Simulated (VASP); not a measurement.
# H6PbCBr3N (P1) in VASP: single point with PBEsol

Aim: the single point of H6PbCBr3N with PBEsol.

Program: VASP 6.6.1. These are calculated values, not measurements. Logs are shortened: lines on timing, memory, paths and dates and some standing lists are left out, and cuts for length are marked.

### 1 The cell of the first run

The typed cell holds 12 atoms: a = 5.821 Å, b = 5.941 Å, c = 5.759 Å, α = 90.09°, β = 89.96°, γ = 89.37°.

### 2 Single point, PBEsol

The input, INCAR:

```
SYSTEM = H6PbCBr3N
PREC     = Accurate       ! precision mode
ENCUT    = 520            ! plane-wave cutoff, eV
EDIFF    = 1E-7           ! SCF threshold, eV
ISMEAR   = 0              ! smearing method
SIGMA    = 0.01           ! smearing width, eV
LREAL    = .False.        ! projectors in reciprocal space
LASPH    = .True.         ! aspherical terms in the spheres
NELM     = 80             ! most SCF steps
ALGO     = Normal         ! electronic algorithm
ISIF     = 2              ! what is computed and relaxed
LWAVE    = .False.        ! write WAVECAR
LCHARG   = .False.        ! write CHGCAR
GGA      = PS             ! functional
NBANDS   = 37             ! bands
LUSENCCL = .False.
```

The input, KPOINTS:

```
regular mesh
0
Gamma
  4 4 4
  0 0 0
```

The input, POSCAR:

```
H6PbCBr3N
1.0
    5.8213187309      0.0324159757      0.0022712583
    0.0324159757      5.9404160638     -0.0047210805
    0.0022712583     -0.0047210805      5.7590484621
C N H Pb Br
1 1 6 1 3
Direct
    0.9047910036      0.9540312406      0.9996755484
    0.1331001664      0.0598188283      0.0004030520
    0.9282636413      0.7704293229      0.9981643961
    0.2285468519      1.0146442665      0.8532031015
    0.8111075916      0.0078711730      0.8434813284
    0.1245904708      0.2347170579      0.0016984932
    0.8109581835      0.0060073127      0.1567673347
    0.2283561027      1.0132046161      0.1469151635
    0.4845652480      0.4906182816      0.4998481534
    0.4190289606      0.5445179638     -0.0001332024
    0.4409374489     -0.0132096713      0.5001505620
   -0.0243269835      0.4165431027      0.4995236299
```

Potentials or basis: VASP PAW PBE potentials, release 64 (C, N, H, Pb_d, Br).

Launch:

```bash
$ cat potpaw_PBE.64/C/POTCAR potpaw_PBE.64/N/POTCAR potpaw_PBE.64/H/POTCAR potpaw_PBE.64/Pb_d/POTCAR potpaw_PBE.64/Br/POTCAR > POTCAR
$ mpirun -np 1 vasp_std > vasp.out
```

OUTCAR:

```text
SYSTEM = H6PbCBr3N
   PREC = Accurate
   ENCUT = 520
   EDIFF = 1E-7
   ISMEAR = 0
   LREAL = .False.
   LASPH = .True.
   NELM = 80
   ISIF = 2
   GGA = PS

 ion  position               nearest neighbor table
   1  0.905  0.954  1.000-   3 1.10   5 1.10   7 1.10   2 1.48
   2  0.133  0.060  0.000-   6 1.04   8 1.05   4 1.05   1 1.48
   3  0.928  0.770  0.998-   1 1.10
   4  0.229  0.015  0.853-   2 1.05
   5  0.811  0.008  0.843-   1 1.10
   6  0.125  0.235  0.002-   2 1.04
   7  0.811  0.006  0.157-   1 1.10
   8  0.228  0.013  0.147-   2 1.05
   9  0.485  0.491  0.500-  12 2.89  10 2.92  10 2.92  11 2.96  12 3.00  11 3.01
  10  0.419  0.545  1.000-   9 2.92   9 2.92
  11  0.441  0.987  0.500-   9 2.96   9 3.01
  12  0.976  0.417  0.500-   9 2.89   9 3.00

  LATTYP: Found a triclinic cell.
 ALAT       =     8.2671616504
 B/A-ratio  =     0.6966176650
 C/A-ratio  =     0.7041605902
 COS(alpha) =     0.0007799656
 COS(beta)  =     0.0084653169
 COS(gamma) =     0.6954590990

  Lattice vectors:

 A1 = (   0.0346872340,   5.9356949833,   5.7543273816)
 A2 = (   0.0022712583,  -0.0047210805,   5.7590484621)
 A3 = (   5.8213187309,   0.0324159757,   0.0022712583)

Analysis of symmetry for initial positions (statically):
=====================================================================
 Subroutine PRICEL returns:
 Original cell was already a primitive cell.

 Routine SETGRP: Setting up the symmetry group for a
 triclinic supercell.

 Subroutine GETGRP returns: Found  1 space group operations
 (whereof  1 operations were pure point group operations)
 out of a pool of  2 trial point group operations.

The static configuration has the point symmetry C_1 .

Analysis of symmetry for dynamics (positions and initial velocities):
=====================================================================
 Subroutine PRICEL returns:
 Original cell was already a primitive cell.

 Routine SETGRP: Setting up the symmetry group for a
 triclinic supercell.

 Subroutine GETGRP returns: Found  1 space group operations
 (whereof  1 operations were pure point group operations)
 out of a pool of  2 trial point group operations.

The dynamic configuration has the point symmetry C_1 .

 Subroutine INISYM returns: Found  1 space group operations
 (whereof  1 operations are pure point group operations),
[... 124 lines left out ...]
   POTIM  = 0.5000    time-step for ionic-motion
   TEBEG  =    0.0;   TEEND  =   0.0 temperature during run
   PSTRESS=    0.0 pullay stress
   NELECT =      50.0000    total number of electrons
   NUPDOWN=      -1.0000    fix difference up-down
   EMIN   =  10.00;   EMAX   =-10.00  energy-range for DOS
   EFERMI =   0.00;   METHOD = LEGACY
   ISMEAR =     0;   SIGMA  =   0.01  broadening in eV -4-tet -1-fermi 0-gaus
   EFERMI_NEDOS =   21; number of points for ismear=-14 and -15
   IALGO  =     38    algorithm
   IMIX   =      4    mixing-type and parameters
     AMIX     =   0.40;   BMIX     =  1.00
     AMIX_MAG =   1.60;   BMIX_MAG =  1.00
  volume/ion in A,a.u.               =      16.60       111.99
  Fermi-wavevector in a.u.,A,eV,Ry     =   1.032777  1.951665 14.512346  1.066627
  Thomas-Fermi vector in A             =   2.166991
   LORBIT       =      0    0 simple, 1 ext, 2 COOP (PROOUT), +10 PAW based schemes
   GGA     = PS    functional components
   LHFCALC =     F    Hartree Fock is set to
   AEXX    =    0.0000 exact exchange contribution
   IVDW    =     0    specifies the selected vdW correction
   LEPSILON=     F    determine dielectric tensor
   LRPA    =     F    only Hartree local field effects (RPA)
 non-spin polarized calculation
 Gauss-broadening in eV      SIGMA  =   0.01
  energy-cutoff  :      520.00
  volume of cell :      199.15
 maximum number of plane-waves:      5384
 NGX is ok and might be reduce to    48
   NGX = 21   NGY = 23   NGZ = 21

 number of electron      49.9999995 magnetization

 Free energy of the ion-electron system (eV)
  ---------------------------------------------------
  ext. energy  EPLUGINS =         0.00000000
  ---------------------------------------------------
  free energy    TOTEN  =       -53.78856599 eV

  energy without entropy =      -53.78856599  energy(sigma->0) =      -53.78856599

 E-fermi :   0.9825     XC(G=0):  -8.1249

 val. band max:        0.8951543971   @ k =   0.5000   0.5000   0.5000
 cond. band min:       2.9038906244   @ k =   0.5000   0.5000   0.5000
 fundamental gap:      2.0087362273
 Fermi energy:         0.9825445974

 k-point     1 :       0.0000    0.0000    0.0000
  band No.  band energies     occupation
      1     -18.6404      2.00000
      2     -15.5865      2.00000
      3     -15.5506      2.00000
      4     -15.4316      2.00000
      5     -15.4189      2.00000
      6     -15.4048      2.00000
[... 949 lines left out ...]
     36       8.8344      0.00000
     37       8.9846      0.00000

 [... further k-points ...]

------------------------ aborting loop because EDIFF is reached ----------------------------------------

  FORCE on cell =-STRESS in cart. coord.  units (eV):
  Direction    XX          YY          ZZ          XY          YZ          ZX
  --------------------------------------------------------------------------------------
  -------------------------------------------------------------------------------------
  Total        1.2007670      1.1683084      1.1296201      0.0169396      0.0031124      0.0049817
  in kB        9.6603735      9.3992379      9.0879839      0.1362819      0.0250394      0.0400787
  external PRESSURE =       9.3825318 kB  Pullay stress =       0.0000000 kB

 VOLUME and BASIS-vectors are now :
 -----------------------------------------------------------------------------
  energy-cutoff  :      520.00
  volume of cell :      199.15
      direct lattice vectors                 reciprocal lattice vectors
     5.821318731  0.032415976  0.002271258     0.171787629 -0.000937474 -0.000068518
     0.032415976  5.940416064 -0.004721080    -0.000937474  0.168343603  0.000138372
     0.002271258 -0.004721080  5.759048462    -0.000068518  0.000138372  0.173639936

 POSITION                                       TOTAL-FORCE (eV/Angst)
 -----------------------------------------------------------------------------------
      5.30027      5.69195      5.75473        -0.026367     -0.012526     -0.001226
      0.77676      0.35966      0.00234         0.061559      0.030843     -0.000389
      5.43096      4.60205      5.74695         0.001142     -0.035216      0.000342
      1.33286      0.09037      4.91409         0.000362     -0.000475      0.000737
      4.72389      0.06907      4.85945        -0.019781      0.007796     -0.026897
      0.73289      1.39835      0.00896         0.001591      0.002558     -0.000833
      4.72140      0.06123      0.90464        -0.017965      0.007771      0.026259
      1.33010      0.08515      0.84655         0.002552     -0.001081      0.000952
      2.83785      2.92782      2.87743        -0.004444     -0.003118      0.000094
      2.45922      3.24353      5.75666        -0.000215      0.004286      0.000028
      2.59996      5.87388      2.87673        -0.004179      0.001549      0.000786
      5.69434      2.50371      2.87703         0.005744     -0.002388      0.000145
 -----------------------------------------------------------------------------------
    total drift:                               -0.000580      0.000171      0.000055

  FREE ENERGIE OF THE ION-ELECTRON SYSTEM (eV)
  ---------------------------------------------------
  free  energy   TOTEN  =       -53.7885659883 eV

  energy  without entropy=      -53.7885659883  energy(sigma->0) =      -53.78856599
```

It took 2.7 min on 1 × NVIDIA H100 80GB with 1 thread of AMD EPYC 7R13 (Zen 3), shared host; peak memory 1.5 GiB.

What came out:

* Free energy: -53.7886 eV
* Pressure: 0.9 GPa
* Largest force: 0.069 eV/Å
* Band gap on the k mesh: 2.01 eV

Forces on the atoms (eV/Å):
```
C   -0.026 -0.013 -0.001
N    0.062  0.031  0.000
H    0.001 -0.035  0.000
H    0.000  0.000  0.001
H   -0.020  0.008 -0.027
H    0.002  0.003 -0.001
H   -0.018  0.008  0.026
H    0.003 -0.001  0.001
Pb  -0.004 -0.003  0.000
Br   0.000  0.004  0.000
Br  -0.004  0.002  0.001
Br   0.006 -0.002  0.000
```

Caveat: the PAW data sets were made with another functional, which shifts forces and pressure a little; spin-orbit coupling is left out, which moves the levels of the heavy elements. A k mesh can miss the band edges.
